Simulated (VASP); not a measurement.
# YAgS2 (P4/mmm) in VASP: notebook

The runs below take YAgS2 through single point, with r2SCAN.

Program: VASP 6.6.1. These are calculated values, not measurements. Logs are shortened: lines on timing, memory, paths and dates and some standing lists are left out, and cuts for length are marked.

### 1 The cell of the first run

It takes space group P4/mmm (No. 123, tetragonal). The conventional cell has a = 3.939 Å, b = 3.939 Å, c = 5.434 Å, α = 90.00°, β = 90.00°, γ = 90.00°. Within 3.6 Å of Ag (site symmetry 4/mmm) lie 6 S at 2.72 to 2.79 Å. Within 3.6 Å of S (site symmetry 4/mmm) lie 2 Ag at 2.72 Å and 4 Y at 2.79 Å. Within 3.6 Å of S (site symmetry 4/mmm) lie 2 Y at 2.72 Å and 4 Ag at 2.79 Å. Y (site symmetry 4/mmm) has 6 S at 2.72 to 2.79 Å within 3.6 Å.

### 2 Single point, r2SCAN

File POSCAR:

```
YAgS2
1.0
    3.9389632160      0.0000000000      0.0000000000
    0.0000000000      3.9389632160      0.0000000000
    0.0000000000      0.0000000000      5.4340928933
Ag S Y
1 2 1
Direct
    0.0000000000      0.0000000000      0.0000000000
    0.0000000000      0.0000000000      0.5000000000
    0.5000000000      0.5000000000      0.0000000000
    0.5000000000      0.5000000000      0.5000000000
```

File INCAR.step1:

```
  PREC = Accurate
  ENCUT = 550
  ISMEAR = 1
  SIGMA = 0.2
  LREAL = False
  LASPH = True
  NELM = 120
  NBANDS = 25
  GGA = PE
  ALGO = Normal
  EDIFF = 1E-5
  LWAVE = True
  LCHARG = False
  GGA_COMPAT = False
```

File INCAR.step2:

```
  PREC = Accurate
  ENCUT = 550
  EDIFF = 1E-6
  ISMEAR = 1
  SIGMA = 0.2
  LREAL = False
  LASPH = True
  NELM = 120
  ALGO = Normal
  ISIF = 2
  LWAVE = False
  LCHARG = False
  METAGGA = R2SCAN
  LMIXTAU = True
  NBANDS = 25
  ISTART = 1
  GGA_COMPAT = False
```

File KPOINTS:

```
Automatic mesh
0
Gamma
  4 4 4
```

Potentials or basis: VASP PAW PBE potentials, release 64 (Ag, S, Y_sv).

The run is started by

```sh
$ cat potpaw_PBE.64/Ag/POTCAR potpaw_PBE.64/S/POTCAR potpaw_PBE.64/Y_sv/POTCAR > POTCAR
$ cp INCAR.step1 INCAR
$ mpirun -np 1 vasp_std > vasp.out
$ cp INCAR.step2 INCAR
$ mpirun -np 1 vasp_std > vasp.out
```

OUTCAR:

```text
PREC = Accurate
   ENCUT = 550
   EDIFF = 1E-6
   ISMEAR = 1
   LREAL = False
   LASPH = True
   NELM = 120
   ISIF = 2
   METAGGA = R2SCAN
   ISTART = 1

 ion  position               nearest neighbor table
   1  0.000  0.000  0.000-   2 2.72   2 2.72   3 2.79   3 2.79   3 2.79   3 2.79   4 3.89   4 3.89
                             4 3.89   4 3.89   4 3.89   4 3.89   4 3.89   4 3.89
   2  0.000  0.000  0.500-   1 2.72   1 2.72   4 2.79   4 2.79   4 2.79   4 2.79
   3  0.500  0.500  0.000-   4 2.72   4 2.72   1 2.79   1 2.79   1 2.79   1 2.79
   4  0.500  0.500  0.500-   3 2.72   3 2.72   2 2.79   2 2.79   2 2.79   2 2.79   1 3.89   1 3.89
                             1 3.89   1 3.89   1 3.89   1 3.89   1 3.89   1 3.89

  LATTYP: Found a simple tetragonal cell.
 ALAT       =     3.9389632160
 C/A-ratio  =     1.3795744198

  Lattice vectors:

 A1 = (   3.9389632160,   0.0000000000,   0.0000000000)
 A2 = (   0.0000000000,   3.9389632160,   0.0000000000)
 A3 = (   0.0000000000,   0.0000000000,   5.4340928933)

Analysis of symmetry for initial positions (statically):
=====================================================================
 Subroutine PRICEL returns:
 Original cell was already a primitive cell.

 Routine SETGRP: Setting up the symmetry group for a
 simple tetragonal supercell.

 Subroutine GETGRP returns: Found 16 space group operations
 (whereof 16 operations were pure point group operations)
 out of a pool of 16 trial point group operations.

The static configuration has the point symmetry D_4h.

Analysis of symmetry for dynamics (positions and initial velocities):
=====================================================================
 Subroutine PRICEL returns:
 Original cell was already a primitive cell.

 Routine SETGRP: Setting up the symmetry group for a
 simple tetragonal supercell.

 Subroutine GETGRP returns: Found 16 space group operations
 (whereof 16 operations were pure point group operations)
 out of a pool of 16 trial point group operations.

The dynamic configuration has the point symmetry D_4h.

 Subroutine INISYM returns: Found 16 space group operations
 (whereof 16 operations are pure point group operations),
 and found     1 'primitive' translations

----------------------------------------------------------------------------------------

                                     Primitive cell

[... 77 lines left out ...]
 SYSTEM =  unknown system
   PREC   = accura    normal or accurate (medium, high low for compatibility)
   ISTART =      1    job   : 0-new  1-cont  2-samecut
   ICHARG =      0    charge: 1-file 2-atom 10-const
   ISPIN  =      1    spin polarized calculation?
   LNONCOLLINEAR =      F non collinear calculations
   LSORBIT =      F    spin-orbit coupling
   LASPH  =      T    aspherical Exc in radial PAW
   ENCUT  =  550.0 eV  40.42 Ry    6.36 a.u.   7.53  7.53 10.39*2*pi/ulx,y,z
   NELM   =    120;   NELMIN=  2; NELMDL=  0     # of ELM steps
   EDIFF  = 0.1E-05   stopping-criterion for ELM
   LREAL  =      F    real-space projection
[... 7 lines left out ...]
   TEBEG  =    0.0;   TEEND  =   0.0 temperature during run
   PSTRESS=    0.0 pullay stress
   NELECT =      34.0000    total number of electrons
   NUPDOWN=      -1.0000    fix difference up-down
   EMIN   =  10.00;   EMAX   =-10.00  energy-range for DOS
   EFERMI =   0.00;   METHOD = LEGACY
   ISMEAR =     1;   SIGMA  =   0.20  broadening in eV -4-tet -1-fermi 0-gaus
   EFERMI_NEDOS =   21; number of points for ismear=-14 and -15
   IALGO  =     38    algorithm
   IMIX   =      4    mixing-type and parameters
     AMIX     =   0.40;   BMIX     =  1.00
     AMIX_MAG =   1.60;   BMIX_MAG =  1.00
  volume/ion in A,a.u.               =      21.08       142.24
  Fermi-wavevector in a.u.,A,eV,Ry     =   1.209495  2.285615 19.903674  1.462879
  Thomas-Fermi vector in A             =   2.345071
   LORBIT       =      0    0 simple, 1 ext, 2 COOP (PROOUT), +10 PAW based schemes
   METAGGA = R2SCAN    functional components
   LHFCALC =     F    Hartree Fock is set to
   AEXX    =    0.0000 exact exchange contribution
   IVDW    =     0    specifies the selected vdW correction
   LEPSILON=     F    determine dielectric tensor
   LRPA    =     F    only Hartree local field effects (RPA)
 non-spin polarized calculation
 Methfessel and Paxton  Order N= 1 SIGMA  =   0.20
  energy-cutoff  :      550.00
  volume of cell :       84.31
 maximum number of plane-waves:      2508
   NGX = 15   NGY = 15   NGZ = 21

 number of electron      34.0000011 magnetization

 Free energy of the ion-electron system (eV)
  ---------------------------------------------------
  ext. energy  EPLUGINS =         0.00000000
  ---------------------------------------------------
  free energy    TOTEN  =       -63.52556732 eV

  energy without entropy =      -63.51942909  energy(sigma->0) =      -63.52352124

 E-fermi :   5.5766     XC(G=0): -10.8067

 val. band max:        5.5196949117   @ k =   0.2500   0.2500   0.5000
 cond. band min:       5.5779652148   @ k =   0.5000   0.0000   0.5000
 fundamental gap:      0.0582703031
 Fermi energy:         5.5766416110

 k-point     1 :       0.0000    0.0000    0.0000
  band No.  band energies     occupation
      1     -39.3922      2.00000
      2     -18.6967      2.00000
      3     -18.6967      2.00000
      4     -18.6806      2.00000
      5      -8.9259      2.00000
      6      -7.7073      2.00000
[... 493 lines left out ...]
     24      12.7028      0.00000
     25      12.7034      0.00000

------------------------ aborting loop because EDIFF is reached ----------------------------------------

  FORCE on cell =-STRESS in cart. coord.  units (eV):
  Direction    XX          YY          ZZ          XY          YZ          ZX
  --------------------------------------------------------------------------------------
  -------------------------------------------------------------------------------------
  Total       -0.4253238     -0.4253238     -0.0225192      0.0000000      0.0000000     -0.0000000
  in kB       -8.0823824     -8.0823824     -0.4279297      0.0000000      0.0000000     -0.0000000
  external PRESSURE =      -5.5308982 kB  Pullay stress =       0.0000000 kB

 VOLUME and BASIS-vectors are now :
 -----------------------------------------------------------------------------
  energy-cutoff  :      550.00
  volume of cell :       84.31
      direct lattice vectors                 reciprocal lattice vectors
     3.938963216  0.000000000  0.000000000     0.253873912  0.000000000  0.000000000
     0.000000000  3.938963216  0.000000000     0.000000000  0.253873912  0.000000000
     0.000000000  0.000000000  5.434092893     0.000000000  0.000000000  0.184023354

 POSITION                                       TOTAL-FORCE (eV/Angst)
 -----------------------------------------------------------------------------------
      0.00000      0.00000      0.00000         0.000000      0.000000      0.000000
      0.00000      0.00000      2.71705         0.000000      0.000000      0.000000
      1.96948      1.96948      0.00000         0.000000      0.000000      0.000000
      1.96948      1.96948      2.71705         0.000000      0.000000      0.000000
 -----------------------------------------------------------------------------------
    total drift:                                0.000000      0.000000      0.000000

  FREE ENERGIE OF THE ION-ELECTRON SYSTEM (eV)
  ---------------------------------------------------
  free  energy   TOTEN  =       -63.5255673169 eV

  energy  without entropy=      -63.5194290909  energy(sigma->0) =      -63.52352124
```

OSZICAR.step1:

```text
N       E                     dE             d eps       ncg     rms          rms(c)
DAV:   1     0.197010228832E+03    0.19701E+03   -0.16758E+04   908   0.132E+03
DAV:   2    -0.114145639179E+02   -0.20842E+03   -0.19783E+03  1062   0.292E+02
DAV:   3    -0.239164450740E+02   -0.12502E+02   -0.12401E+02  1443   0.606E+01
DAV:   4    -0.241892090979E+02   -0.27276E+00   -0.27181E+00  1229   0.791E+00
DAV:   5    -0.241949952397E+02   -0.57861E-02   -0.57832E-02  1193   0.976E-01    0.264E+01
DAV:   6    -0.224227342795E+02    0.17723E+01   -0.40437E+00  1089   0.153E+01    0.216E+01
DAV:   7    -0.223732707773E+02    0.49464E-01   -0.10249E+00  1166   0.554E+00    0.933E+00
DAV:   8    -0.223616639642E+02    0.11607E-01   -0.13253E-01  1129   0.168E+00    0.727E-01
DAV:   9    -0.223617439052E+02   -0.79941E-04   -0.44870E-03  1106   0.439E-01    0.375E-01
DAV:  10    -0.223617404765E+02    0.34287E-05   -0.89287E-04   986   0.189E-01    0.964E-02
DAV:  11    -0.223617636716E+02   -0.23195E-04   -0.66296E-05  1261   0.458E-02    0.376E-02
DAV:  12    -0.223617663361E+02   -0.26645E-05   -0.49567E-06   655   0.151E-02
   1 F= -.22361766E+02 E0= -.22359792E+02  d E =-.592395E-02
```

It took 2.3 min on 1 thread of Intel Xeon 8481C, shared host; peak memory 0.23 GiB.

What came out:

* Free energy: -63.5256 eV
* Pressure: -0.6 GPa
* Band gap on the k mesh: zero (bands 17 and 18 overlap by 0.58 eV)

Caveat: the k points lie up to 0.40 Å⁻¹ apart, too coarse for converged energies and pressures of a metal; the PAW data sets were made with another functional, which shifts forces and pressure a little.

### 3 Single point, r2SCAN

POSCAR is that of step 2.

File INCAR.step1:

```
PREC = Accurate ; ENCUT = 550
ISMEAR = 1 ; SIGMA = 0.001
LREAL = F ; LASPH = T
NELM = 120 ; NBANDS = 25
GGA = PE ; ALGO = Normal
EDIFF = 1E-5 ; LWAVE = T
LCHARG = F ; GGA_COMPAT = F
```

File INCAR.step2:

```
PREC = Accurate ; ENCUT = 550
EDIFF = 1E-6 ; ISMEAR = 1
SIGMA = 0.001 ; LREAL = F
LASPH = T ; NELM = 120
ALGO = Normal ; ISIF = 2
LWAVE = F ; LCHARG = F
METAGGA = R2SCAN ; LMIXTAU = T
NBANDS = 25 ; ISTART = 1
GGA_COMPAT = F
```

File KPOINTS:

```
regular mesh
0
Gamma
  4 4 4
```

Potentials or basis: VASP PAW PBE potentials, release 64 (Ag, S, Y_sv).

The run is started by

```sh
$ cat potpaw_PBE.64/Ag/POTCAR potpaw_PBE.64/S/POTCAR potpaw_PBE.64/Y_sv/POTCAR > POTCAR
$ cp INCAR.step1 INCAR
$ mpirun -np 1 vasp_std > vasp.out
$ cp INCAR.step2 INCAR
$ mpirun -np 1 vasp_std > vasp.out
```

It took 4.4 min on 1 thread of Intel Xeon 8481C, shared host; peak memory 0.23 GiB.

Results (log left out):

```yaml
Free_energy: -63.5233 eV
Pressure: -0.6 GPa
Band_gap_on_the_k_mesh: zero (bands 17 and 18 overlap by 0.58 eV)
```

Stress tensor (GPa, compression positive):
```
-0.72  0.00  0.00
 0.00 -0.72  0.00
 0.00  0.00 -0.27
```

Levels at points of the mesh, in eV from the Fermi level:
```csv
k point,band 13,band 14,band 15,band 16,band 17,band 18,band 19,band 20,band 21,band 22
"(0.00, 0.00, 0.00)",-3.30,-3.30,-1.96,-1.88,-1.88,-0.44,1.42,1.91,2.40,2.40
"(0.50, 0.00, 0.00)",-3.69,-3.48,-2.64,-2.01,0.09,2.63,2.70,3.24,3.67,5.22
"(0.50, 0.50, 0.00)",-3.35,-3.18,-2.95,-2.95,-2.49,1.06,1.06,1.47,3.19,4.06
"(0.00, 0.00, 0.50)",-2.50,-2.50,-2.46,-2.46,-2.06,-0.49,1.90,3.00,3.55,3.55
"(0.50, 0.00, 0.50)",-3.29,-3.16,-2.89,-0.20,0.03,3.37,3.43,3.55,3.58,3.97
"(0.50, 0.50, 0.50)",-3.35,-3.14,-3.04,-3.04,-2.20,2.45,2.45,3.58,3.96,4.25
```

Caveat: the k points lie up to 0.40 Å⁻¹ apart, too coarse for converged energies and pressures of a metal; the PAW data sets were made with another functional, which shifts forces and pressure a little.

### 4 Single point, r2SCAN

POSCAR is that of step 3.

File INCAR.step1:

```
PREC = Accurate
ENCUT = 550
ISMEAR = 1
SIGMA = 0.5
LREAL = F
LASPH = T
NELM = 120
NBANDS = 25
GGA = PE
ALGO = Normal
EDIFF = 1E-5
LWAVE = T
LCHARG = F
GGA_COMPAT = F
```

File INCAR.step2:

```
PREC = Accurate
ENCUT = 550
EDIFF = 1E-6
ISMEAR = 1
SIGMA = 0.5
LREAL = F
LASPH = T
NELM = 120
ALGO = Normal
ISIF = 2
LWAVE = F
LCHARG = F
METAGGA = R2SCAN
LMIXTAU = T
NBANDS = 25
ISTART = 1
GGA_COMPAT = F
```

KPOINTS is that of step 3.

The run is started by

```sh
$ cat potpaw_PBE.64/Ag/POTCAR potpaw_PBE.64/S/POTCAR potpaw_PBE.64/Y_sv/POTCAR > POTCAR
$ cp INCAR.step1 INCAR
$ mpirun -np 1 vasp_std > vasp.out
$ cp INCAR.step2 INCAR
$ mpirun -np 1 vasp_std > vasp.out
```

It used 140 s of CPU time on 1 thread of Intel(R) Xeon(R) Processor (Emerald Rapids) (shared host).

The run converged. Its results:

```
Free energy            : -63.5329 eV
Pressure               : -0.6 GPa
Band gap on the k mesh : zero (bands 17 and 18 overlap by 0.59 eV)
```

Stress tensor (GPa, compression positive):
```
-0.89  0.00  0.00
 0.00 -0.89  0.00
 0.00  0.00  0.13
```

Levels at points of the mesh, in eV from the Fermi level:
```
           k point  band 14  band 15  band 16  band 17  band 18  band 19  band 20  band 21
(0.00, 0.00, 0.00)    -3.40    -2.05    -1.97    -1.97    -0.54     1.33     1.81     2.30
(0.50, 0.00, 0.00)    -3.57    -2.73    -2.10     0.00     2.53     2.60     3.14     3.57
(0.50, 0.50, 0.00)    -3.27    -3.04    -3.04    -2.58     0.96     0.96     1.38     3.09
(0.00, 0.00, 0.50)    -2.59    -2.56    -2.56    -2.14    -0.59     1.79     2.90     3.45
(0.50, 0.00, 0.50)    -3.25    -2.97    -0.29    -0.06     3.27     3.34     3.45     3.49
(0.50, 0.50, 0.50)    -3.23    -3.13    -3.13    -2.28     2.35     2.35     3.48     3.86
```

Caveat: the k points lie up to 0.40 Å⁻¹ apart, too coarse for converged energies and pressures of a metal; the PAW data sets were made with another functional, which shifts forces and pressure a little.

### 5 Single point, r2SCAN

POSCAR is that of step 4.

File INCAR.step1:

```
SYSTEM = YAgS2
PREC = Accurate ; ENCUT = 550
ISMEAR = -1 ; SIGMA = 0.02
LREAL = .FALSE. ; LASPH = .TRUE.
NELM = 120 ; NBANDS = 25
GGA = PE ; ALGO = Normal
EDIFF = 1E-5 ; LWAVE = .TRUE.
LCHARG = .FALSE. ; GGA_COMPAT = .FALSE.
```

File INCAR.step2:

```
SYSTEM = YAgS2
PREC = Accurate ; ENCUT = 550
EDIFF = 1E-6 ; ISMEAR = -1
SIGMA = 0.02 ; LREAL = .FALSE.
LASPH = .TRUE. ; NELM = 120
ALGO = Normal ; ISIF = 2
LWAVE = .FALSE. ; LCHARG = .TRUE.
METAGGA = R2SCAN ; LMIXTAU = .TRUE.
LELF = .TRUE. ; LVHAR = .TRUE.
NBANDS = 25 ; ISTART = 1
GGA_COMPAT = .FALSE.
```

File KPOINTS:

```
Automatic mesh
0
G
  5 5 5
  0 0 0
```

The run is started by

```sh
$ cat potpaw_PBE.64/Ag/POTCAR potpaw_PBE.64/S/POTCAR potpaw_PBE.64/Y_sv/POTCAR > POTCAR
$ cp INCAR.step1 INCAR
$ mpirun -np 1 vasp_std > vasp.out
$ cp INCAR.step2 INCAR
$ mpirun -np 1 vasp_std > vasp.out
```

Wall time 1.7 min (1 thread of Intel Xeon 8481C, shared host); peak memory 0.23 GiB.

The run converged. Its results:

```yaml
Free_energy: -63.5030 eV
Pressure: -0.2 GPa
Band_gap_on_the_k_mesh: zero (bands 17 and 18 overlap by 0.48 eV)
```

Stress tensor (GPa, compression positive):
```
-0.54  0.00  0.00
 0.00 -0.54  0.00
 0.00  0.00  0.45
```

Levels at points of the mesh, in eV from the Fermi level:
| k point | band 13 | band 14 | band 15 | band 16 | band 17 | band 18 | band 19 | band 20 | band 21 | band 22 |
| --- | --- | --- | --- | --- | --- | --- | --- | --- | --- | --- |
| (0.00, 0.00, 0.00) | -3.21 | -3.21 | -1.84 | -1.75 | -1.75 | -0.37 | 1.56 | 1.95 | 2.47 | 2.47 |

Caveat: semilocal functionals underestimate gaps, and a narrow one can read as zero; the PAW data sets were made with another functional, which shifts forces and pressure a little.

### 6 Single point, r2SCAN

POSCAR is that of step 5.

File INCAR.step1:

```
ALGO     = Normal         # electronic algorithm
EDIFF    = 1E-5           # SCF threshold, eV
ENCUT    = 550            # plane-wave cutoff, eV
GGA      = PE             # functional
GGA_COMPAT= False        
ISMEAR   = -1             # smearing method
LASPH    = True           # aspherical terms in the spheres
LCHARG   = False          # write CHGCAR
LREAL    = False          # projectors in reciprocal space
LWAVE    = True           # write WAVECAR
NBANDS   = 25             # bands
NELM     = 120            # most SCF steps
PREC     = Accurate       # precision mode
SIGMA    = 0.02           # smearing width, eV
```

File INCAR.step2:

```
ALGO     = Normal         # electronic algorithm
EDIFF    = 1E-6           # SCF threshold, eV
ENCUT    = 550            # plane-wave cutoff, eV
GGA_COMPAT= False        
ISIF     = 2              # what is computed and relaxed
ISMEAR   = -1             # smearing method
ISTART   = 1            
LASPH    = True           # aspherical terms in the spheres
LCHARG   = False          # write CHGCAR
LMIXTAU  = True         
LREAL    = False          # projectors in reciprocal space
LWAVE    = False          # write WAVECAR
METAGGA  = R2SCAN         # meta-GGA
NBANDS   = 25             # bands
NELM     = 120            # most SCF steps
PREC     = Accurate       # precision mode
SIGMA    = 0.02           # smearing width, eV
```

File KPOINTS:

```
k-points
0
Gamma
  4 4 4
```

Potentials or basis: VASP PAW PBE potentials, release 64 (Ag, S, Y_sv).

The run is started by

```sh
$ cat potpaw_PBE.64/Ag/POTCAR potpaw_PBE.64/S/POTCAR potpaw_PBE.64/Y_sv/POTCAR > POTCAR
$ cp INCAR.step1 INCAR
$ mpirun -np 1 vasp_std > vasp.out
$ cp INCAR.step2 INCAR
$ mpirun -np 1 vasp_std > vasp.out
```

Wall time 97 s (1 thread of Intel Xeon 8481C, shared host); peak memory 0.24 GiB.

Results (log left out):

* Free energy: -63.5241 eV
* Pressure: -0.6 GPa
* Band gap on the k mesh: zero (bands 17 and 18 overlap by 0.58 eV)

Stress tensor (GPa, compression positive):
```
-0.78  0.00  0.00
 0.00 -0.78  0.00
 0.00  0.00 -0.12
```

Levels at points of the mesh, in eV from the Fermi level:
```tsv
k point	band 14	band 15	band 16	band 17	band 18	band 19	band 20	band 21
(0.00, 0.00, 0.00)	-3.31	-1.97	-1.89	-1.89	-0.45	1.40	1.90	2.39
(0.50, 0.00, 0.00)	-3.49	-2.65	-2.02	0.08	2.62	2.69	3.23	3.66
(0.50, 0.50, 0.00)	-3.19	-2.96	-2.96	-2.50	1.05	1.05	1.46	3.18
(0.00, 0.00, 0.50)	-2.51	-2.48	-2.48	-2.07	-0.50	1.89	2.99	3.54
(0.50, 0.00, 0.50)	-3.17	-2.90	-0.21	0.02	3.36	3.42	3.54	3.57
(0.50, 0.50, 0.50)	-3.15	-3.05	-3.05	-2.21	2.44	2.44	3.57	3.95
```

Caveat: the k points lie up to 0.40 Å⁻¹ apart, too coarse for converged energies and pressures of a metal; the PAW data sets were made with another functional, which shifts forces and pressure a little.

### 7 Summary

| k mesh | smearing | gap on the mesh (eV) | pressure (GPa) |
| --- | --- | --- | --- |
| 4 × 4 × 4 | methfessel-paxton 0.2 eV | none | -0.6 |
| 4 × 4 × 4 | methfessel-paxton 0.001 eV | none | -0.6 |
| 4 × 4 × 4 | methfessel-paxton 0.5 eV | none | -0.6 |
| 5 × 5 × 5 | fermi-dirac 0.02 eV | none | -0.2 |
| 4 × 4 × 4 | fermi-dirac 0.02 eV | none | -0.6 |

Alike in all rows: task single point; level r2SCAN; potentials or basis VASP PAW PBE potentials, release 64 (Ag, S, Y_sv); no spin polarisation; cell as given; cutoff (eV) 550.

Caveats: some runs use coarse meshes; the PAW data sets were made with another functional, which shifts forces and pressure a little; semilocal functionals underestimate gaps, and a narrow one can read as zero (at least some runs).

Total energies depend on the potentials used, so only differences within one code and one set of settings carry meaning.

The gap in the log of VASP goes by the Fermi energy; the results here count the filled bands.